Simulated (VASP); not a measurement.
Method: optB88-vdW, VASP's PBE PAW potentials (set 64) (plane waves; VASP 6.6.1).

A VASP calculation is set up with these files.

**INCAR**
```
# general
SYSTEM  =MoSe2
PREC    =Accurate
ENCUT   =520   # plane-wave cut-off (eV)
LREAL   =.FALSE.   # projection in real space or not
LASPH   =.TRUE.   # aspherical one-centre terms

# electronic loop
EDIFF   =1E-6   # SCF stop (eV)
NELM    =100   # most electronic steps
ALGO    =Normal   # blocked Davidson
LMAXMIX =4   # l cut-off of mixed one-centre charges

# smearing
ISMEAR  =0   # Gaussian
SIGMA   =0.05   # width (eV)

# functional
GGA     =BO
LUSE_VDW=.TRUE.
AGGAC   =0.0
PARAM1  =0.1833333333
PARAM2  =0.22

# ions
IBRION  =2
NSW     =60   # most ionic steps
ISIF    =3   # ions, shape and volume
EDIFFG  =-0.02   # ionic stop

# output
LWAVE   =.FALSE.
LCHARG  =.FALSE.
```

**POSCAR**
```
MoSe2
1.0
  1.6356786007  -2.8330788556   0.0000000000
  1.6356786007   2.8330788556   0.0000000000
  0.0000000000   0.0000000000  12.9449809166
Mo Se
2 4
Cartesian
  1.6356786007   0.9443615073   3.2362452292
  1.6356786007  -0.9443615073   9.7087356874
  1.6356786007   0.9443615073  11.3761091816
  1.6356786007  -0.9443615073   4.9036187233
  1.6356786007  -0.9443615073   1.5688717350
  1.6356786007   0.9443615073   8.0413621933
```

File KPOINTS:
```
Automatic mesh
0
Gamma
7 7 2
0 0 0
```

POTCAR, in this order: Mo_sv Se (PBE.64 set). Program: vasp_std.

The run wrote:

### OSZICAR
```
...
DAV:   5    -0.288154391717E+02   -0.11789E-01   -0.11784E-01  1260   0.145E+00    0.248E+01
DAV:   6    -0.276553593894E+02    0.11601E+01   -0.16389E+01  1059   0.203E+01    0.755E+00
DAV:   7    -0.272870382061E+02    0.36832E+00   -0.10735E+01  1084   0.150E+01    0.703E+00
DAV:   8    -0.269194366151E+02    0.36760E+00   -0.15274E+00  1263   0.633E+00    0.178E+00
DAV:   9    -0.269240354047E+02   -0.45988E-02   -0.17353E-01  1312   0.194E+00    0.891E-01
DAV:  10    -0.269194270552E+02    0.46083E-02   -0.32545E-02  1234   0.992E-01    0.115E-01
DAV:  11    -0.269196390965E+02   -0.21204E-03   -0.11009E-03  1212   0.181E-01    0.507E-02
DAV:  12    -0.269196226381E+02    0.16458E-04   -0.22170E-04  1289   0.851E-02    0.112E-02
DAV:  13    -0.269196280593E+02   -0.54212E-05   -0.29074E-05  1174   0.307E-02    0.109E-02
DAV:  14    -0.269196276139E+02    0.44542E-06   -0.45218E-06  1060   0.127E-02
   1 F= -.26919628E+02 E0= -.26919628E+02  d E =-.269196E+02
       N       E                     dE             d eps       ncg     rms          rms(c)
DAV:   1    -0.330574074499E+02   -0.61378E+01   -0.13774E+02  1015   0.906E+01    0.180E+01
DAV:   2    -0.314870859600E+02    0.15703E+01   -0.89748E+01  1163   0.498E+01    0.112E+01
DAV:   3    -0.268741044174E+02    0.46130E+01   -0.20449E+01  1142   0.179E+01    0.489E+00
DAV:   4    -0.267974506329E+02    0.76654E-01   -0.10952E+00  1145   0.466E+00    0.285E+00
DAV:   5    -0.267659537648E+02    0.31497E-01   -0.31729E-01  1123   0.343E+00    0.823E-01
DAV:   6    -0.267607023830E+02    0.52514E-02   -0.31884E-02  1208   0.919E-01    0.404E-01
DAV:   7    -0.267612609270E+02   -0.55854E-03   -0.22037E-03  1202   0.213E-01    0.139E-01
DAV:   8    -0.267611226873E+02    0.13824E-03   -0.16598E-03  1274   0.154E-01    0.456E-02
DAV:   9    -0.267611286431E+02   -0.59558E-05   -0.25549E-04  1331   0.732E-02    0.208E-02
DAV:  10    -0.267611192739E+02    0.93692E-05   -0.44649E-05  1275   0.314E-02    0.346E-03
DAV:  11    -0.267611199950E+02   -0.72110E-06   -0.41687E-06  1056   0.827E-03
   2 F= -.26761120E+02 E0= -.26761120E+02  d E =0.158508E+00
       N       E                     dE             d eps       ncg     rms          rms(c)
DAV:   1    -0.292025157039E+02   -0.24414E+01   -0.53383E+01  1006   0.557E+01    0.151E+01
DAV:   2    -0.275732173054E+02    0.16293E+01   -0.12856E+01  1110   0.220E+01    0.437E+00
DAV:   3    -0.271342435538E+02    0.43897E+00   -0.44552E+00  1140   0.838E+00    0.250E+00
DAV:   4    -0.270077308526E+02    0.12651E+00   -0.69004E-01  1102   0.477E+00    0.106E+00
DAV:   5    -0.270078440305E+02   -0.11318E-03   -0.83184E-02  1190   0.166E+00    0.110E+00
DAV:   6    -0.270059496081E+02    0.18944E-02   -0.22243E-02  1223   0.701E-01    0.177E-01
DAV:   7    -0.270058210888E+02    0.12852E-03   -0.38924E-03  1211   0.357E-01    0.484E-02
DAV:   8    -0.270057740563E+02    0.47033E-04   -0.14159E-04  1295   0.616E-02    0.385E-02
DAV:   9    -0.270057658327E+02    0.82236E-05   -0.56228E-05  1211   0.413E-02    0.769E-03
DAV:  10    -0.270057653152E+02    0.51752E-06   -0.11403E-06   770   0.621E-03
   3 F= -.27005765E+02 E0= -.27005765E+02  d E =-.861377E-01
       N       E                     dE             d eps       ncg     rms          rms(c)
DAV:   1    -0.270061000812E+02   -0.33425E-03   -0.71328E-03  1020   0.653E-01    0.166E-01
DAV:   2    -0.270059031238E+02    0.19696E-03   -0.23100E-03  1132   0.282E-01    0.569E-02
DAV:   3    -0.270058138211E+02    0.89303E-04   -0.78980E-04  1152   0.114E-01    0.310E-02
DAV:   4    -0.270057976633E+02    0.16158E-04   -0.92776E-05  1113   0.567E-02    0.792E-03
DAV:   5    -0.270057987152E+02   -0.10519E-05   -0.11557E-05  1179   0.173E-02    0.103E-02
DAV:   6    -0.270057993356E+02   -0.62036E-06   -0.31317E-06   834   0.904E-03
   4 F= -.27005799E+02 E0= -.27005799E+02  d E =-.861717E-01
       N       E                     dE             d eps       ncg     rms          rms(c)
DAV:   1    -0.270576929502E+02   -0.51894E-01   -0.16978E+00   992   0.915E+00    0.136E+00
DAV:   2    -0.270224532673E+02    0.35240E-01   -0.10192E-01  1020   0.200E+00    0.491E-01
DAV:   3    -0.270156964234E+02    0.67568E-02   -0.18941E-02  1171   0.724E-01    0.257E-01
DAV:   4    -0.270152784173E+02    0.41801E-03   -0.45482E-03  1237   0.374E-01    0.194E-01
DAV:   5    -0.270150361518E+02    0.24227E-03   -0.14405E-03  1253   0.166E-01    0.504E-02
DAV:   6    -0.270150306897E+02    0.54620E-05   -0.13549E-04  1244   0.641E-02    0.119E-02
DAV:   7    -0.270150295519E+02    0.11378E-05   -0.13923E-05  1046   0.166E-02    0.315E-03
DAV:   8    -0.270150297668E+02   -0.21492E-06   -0.89987E-07   776   0.477E-03
   5 F= -.27015030E+02 E0= -.27015030E+02  d E =-.923043E-02
       N       E                     dE             d eps       ncg     rms          rms(c)
DAV:   1    -0.270156414673E+02   -0.61192E-03   -0.20728E-02  1006   0.101E+00    0.151E-01
DAV:   2    -0.270152125892E+02    0.42888E-03   -0.12361E-03  1034   0.217E-01    0.546E-02
DAV:   3    -0.270151295968E+02    0.82992E-04   -0.22877E-04  1164   0.804E-02    0.291E-02
DAV:   4    -0.270151243658E+02    0.52310E-05   -0.50646E-05  1235   0.393E-02    0.210E-02
DAV:   5    -0.270151209737E+02    0.33921E-05   -0.17267E-05  1108   0.184E-02    0.544E-03
DAV:   6    -0.270151206328E+02    0.34093E-06   -0.16853E-06   689   0.806E-03
   6 F= -.27015121E+02 E0= -.27015121E+02  d E =-.932130E-02
       N       E                     dE             d eps       ncg     rms          rms(c)
DAV:   1    -0.270169535155E+02   -0.18325E-02   -0.54166E-02   999   0.148E+00    0.242E-01
DAV:   2    -0.270161294591E+02    0.82406E-03   -0.11626E-02  1165   0.602E-01    0.146E-01
DAV:   3    -0.270156925120E+02    0.43695E-03   -0.22890E-03  1103   0.207E-01    0.442E-02
DAV:   4    -0.270156455407E+02    0.46971E-04   -0.35615E-04  1022   0.105E-01    0.245E-02
DAV:   5    -0.270156469055E+02   -0.13647E-05   -0.13348E-05  1159   0.169E-02    0.154E-02
DAV:   6    -0.270156458855E+02    0.10199E-05   -0.42394E-06   978   0.992E-03    0.309E-03
DAV:   7    -0.270156458233E+02    0.62249E-07   -0.69921E-07   531   0.480E-03
   7 F= -.27015646E+02 E0= -.27015646E+02  d E =-.525191E-03
       N       E                     dE             d eps       ncg     rms          rms(c)
DAV:   1    -0.270286712793E+02   -0.13025E-01   -0.48588E-01   999   0.442E+00    0.729E-01
DAV:   2    -0.270212850979E+02    0.73862E-02   -0.10637E-01  1158   0.182E+00    0.441E-01
DAV:   3    -0.270172654000E+02    0.40197E-02   -0.20910E-02  1088   0.627E-01    0.132E-01
DAV:   4    -0.270168505136E+02    0.41489E-03   -0.31962E-03  1030   0.312E-01    0.725E-02
DAV:   5    -0.270168660607E+02   -0.15547E-04   -0.11658E-04  1302   0.501E-02    0.464E-02
DAV:   6    -0.270168595424E+02    0.65183E-05   -0.35890E-05  1303   0.263E-02    0.899E-03
DAV:   7    -0.270168592593E+02    0.28309E-06   -0.51332E-06  1018   0.114E-02
   8 F= -.27016859E+02 E0= -.27016859E+02  d E =-.173863E-02
       N       E                     dE             d eps       ncg     rms          rms(c)
DAV:   1    -0.270648346644E+02   -0.47975E-01   -0.19328E+00   999   0.881E+00    0.146E+00
DAV:   2    -0.270357440408E+02    0.29091E-01   -0.43124E-01  1166   0.366E+00    0.889E-01
DAV:   3    -0.270193192530E+02    0.16425E-01   -0.84488E-02  1096   0.126E+00    0.261E-01
DAV:   4    -0.270176712106E+02    0.16480E-02   -0.12727E-02  1000   0.616E-01    0.143E-01
DAV:   5    -0.270177414447E+02   -0.70234E-04   -0.48301E-04  1316   0.100E-01    0.944E-02
DAV:   6    -0.270177151681E+02    0.26277E-04   -0.15404E-04  1288   0.547E-02    0.180E-02
DAV:   7    -0.270177148284E+02    0.33969E-06   -0.20264E-05  1181   0.220E-02    0.397E-03
DAV:   8    -0.270177152279E+02   -0.39947E-06   -0.17523E-06   855   0.587E-03
   9 F= -.27017715E+02 E0= -.27017715E+02  d E =-.259460E-02
```

**OUTCAR**
```
------------------------ aborting loop because EDIFF is reached ----------------------------------------
  FORCE on cell =-STRESS in cart. coord.  units (eV):
  Direction    XX          YY          ZZ          XY          YZ          ZX
  --------------------------------------------------------------------------------------
  Total       -0.0342723     -0.0342723     -0.0087688      0.0000000     -0.0000000     -0.0000000
  in kB       -0.4330066     -0.4330068     -0.1107877      0.0000000     -0.0000000     -0.0000000
  external PRESSURE =      -0.3256004 kB  Pullay stress =       0.0000000 kB
  volume of cell :      126.81
      direct lattice vectors                 reciprocal lattice vectors
     1.666749190 -2.886894718 -0.000000000     0.299985147 -0.173196479 -0.000000000
     1.666749190  2.886894718  0.000000000     0.299985147  0.173196479  0.000000000
     0.000000000 -0.000000000 13.177350899     0.000000000 -0.000000000  0.075887787
  FREE ENERGIE OF THE ION-ELECTRON SYSTEM (eV)
  ---------------------------------------------------
  free  energy   TOTEN  =       -27.0177152279 eV

  energy  without entropy=      -27.0177152279  energy(sigma->0) =      -27.01771523

 reached required accuracy - stopping structural energy minimisation
```
(Selected blocks of OUTCAR.)

**CONTCAR**
```
MoSe2
   1.00000000000000
     1.6667491896630744   -2.8868947180501308   -0.0000000000000000
     1.6667491896630744    2.8868947180501308    0.0000000000000000
     0.0000000000000000   -0.0000000000000000   13.1773508993441197
  Mo              Se
     2     4
Direct
     0.3333330000000032    0.6666669999999968    0.2500000000000000
     0.6666669999999968    0.3333330000000032    0.7500000000000000
     0.3333330000000032    0.6666669999999968    0.8773122637407658
     0.6666669999999968    0.3333330000000032    0.3773122637407657
     0.6666669999999968    0.3333330000000032    0.1226877362592344
     0.3333330000000032    0.6666669999999968    0.6226877362592342
```

Energy and stress use the plane-wave basis of the starting cell.

The compound is MoSe2 in the 2H layered structure. This run relaxes it. Symmetry was kept, so distortions that lower it aren't found.
